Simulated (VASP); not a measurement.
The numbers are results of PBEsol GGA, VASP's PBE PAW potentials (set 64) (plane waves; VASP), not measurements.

VASP input:

### INCAR
```
LASPH = .TRUE.   # aspherical one-centre terms
ISMEAR = 0   # Gaussian
LWAVE = .FALSE.
IBRION = 2   # conjugate gradients
EDIFFG = -0.02   # ionic stop
EDIFF = 1E-6   # SCF stop (eV)
ALGO = Normal
ENCUT = 620   # plane-wave cut-off (eV)
PREC = Accurate
ISIF = 3
SIGMA = 0.05   # width (eV)
SYSTEM = MgO
LCHARG = .FALSE.
NELM = 100
NSW = 40
LREAL = .FALSE.
GGA = PS   # PBEsol
```

POSCAR:
```
MgO
1
    0.0000000000     2.1050000000     2.1050000000
    2.1050000000     0.0000000000     2.1050000000
    2.1050000000     2.1050000000     0.0000000000
Mg O
1 1
Direct
  0.0000000000   0.0000000000   0.0000000000
  0.5000000000   0.5000000000   0.5000000000
```

**KPOINTS**
```
Automatic mesh
0
Gamma
11 11 11
0 0 0
```

POTCAR, in this order: Mg O (PBE.64 set). Program: vasp_std.

Output of the run:

OSZICAR:
```
       N       E                     dE             d eps       ncg     rms          rms(c)
DAV:   1     0.182395140773E+02    0.18240E+02   -0.51977E+03  1008   0.102E+03
DAV:   2    -0.134013004161E+02   -0.31641E+02   -0.30923E+02  1040   0.156E+02
DAV:   3    -0.138994967301E+02   -0.49820E+00   -0.49820E+00  1120   0.226E+01
DAV:   4    -0.139002591666E+02   -0.76244E-03   -0.76244E-03  1224   0.842E-01
DAV:   5    -0.139002601772E+02   -0.10106E-05   -0.10106E-05  1192   0.222E-02    0.666E+00
DAV:   6    -0.125556010871E+02    0.13447E+01   -0.87391E+00   896   0.207E+01    0.224E+00
DAV:   7    -0.125295377838E+02    0.26063E-01   -0.41327E-02   936   0.260E+00    0.128E+00
DAV:   8    -0.125162391476E+02    0.13299E-01   -0.20836E-02   904   0.223E+00    0.148E-01
DAV:   9    -0.125161349513E+02    0.10420E-03   -0.39090E-04  1368   0.180E-01    0.702E-02
DAV:  10    -0.125161674720E+02   -0.32521E-04   -0.49496E-05   928   0.809E-02    0.379E-03
DAV:  11    -0.125161671561E+02    0.31584E-06   -0.13962E-06   928   0.861E-03
   1 F= -.12516167E+02 E0= -.12516167E+02  d E =-.125162E+02
```

### OUTCAR
```
------------------------ aborting loop because EDIFF is reached ----------------------------------------
  FORCE on cell =-STRESS in cart. coord.  units (eV):
  Direction    XX          YY          ZZ          XY          YZ          ZX
  --------------------------------------------------------------------------------------
  Total       -0.0346383     -0.0346383     -0.0346383      0.0000000      0.0000000      0.0000000
  in kB       -2.9749549     -2.9749549     -2.9749549      0.0000000      0.0000000      0.0000000
  external PRESSURE =      -2.9749549 kB  Pullay stress =       0.0000000 kB
  volume of cell :       18.65
      direct lattice vectors                 reciprocal lattice vectors
     0.000000000  2.105000000  2.105000000    -0.237529691  0.237529691  0.237529691
     2.105000000  0.000000000  2.105000000     0.237529691 -0.237529691  0.237529691
     2.105000000  2.105000000  0.000000000     0.237529691  0.237529691 -0.237529691
  FREE ENERGIE OF THE ION-ELECTRON SYSTEM (eV)
  ---------------------------------------------------
  free  energy   TOTEN  =       -12.5161671561 eV

  energy  without entropy=      -12.5161671561  energy(sigma->0) =      -12.51616716

 reached required accuracy - stopping structural energy minimisation
```
(Selected blocks of OUTCAR.)

File OUTCAR:
```
 val. band max:        3.0759132085   @ k =   0.0000   0.0000   0.0000

 cond. band min:       7.7262057226   @ k =   0.0000   0.0000   0.0000


 Fermi energy:         3.3511825045

 k-point     1 :       0.0000    0.0000    0.0000
  band No.  band energies     occupation
      1     -14.1363      2.00000
      2       3.0759      2.00000
      3       3.0759      2.00000
      4       3.0759      2.00000
      5       7.7262      0.00000
      6      18.7190      0.00000
      7      18.7190      0.00000
      8      18.7190      0.00000

 k-point     2 :       0.0909    0.0000    0.0000
  band No.  band energies     occupation
      1     -14.0468      2.00000
      2       2.5149      2.00000
      3       3.0186      2.00000
      4       3.0186      2.00000
      5       8.2632      0.00000
      6      17.6162      0.00000
      7      18.9215      0.00000
      8      18.9215      0.00000

 k-point     3 :       0.1818    0.0000    0.0000
  band No.  band energies     occupation
      1     -13.7964      2.00000
      2       1.3297      2.00000
      3       2.8692      2.00000
      4       2.8692      2.00000
      5       9.3380      0.00000
      6      16.1717      0.00000
      7      19.3730      0.00000
      8      19.3730      0.00000

 k-point     4 :       0.2727    0.0000    0.0000
  band No.  band energies     occupation
      1     -13.4419      2.00000
      2       0.0761      2.00000
      3       2.6822      2.00000
      4       2.6822      2.00000
      5      10.2742      0.00000
      6      15.3759      0.00000
      7      19.6054      0.00000
      8      19.6054      0.00000

 k-point     5 :       0.3636    0.0000    0.0000
  band No.  band energies     occupation
      1     -13.0831      2.00000
      2      -0.9503      2.00000
      3       2.5180      2.00000
      4       2.5180      2.00000
      5      10.7283      0.00000
      6      15.3214      0.00000
      7      19.4611      0.00000
...
```

The compound is MgO in the rock salt structure. The run was set to relax the cell (ISIF = 3), but the starting cell already met the stopping criterion at the first step, so it was left unchanged, with a pressure of about -3 kB remaining.
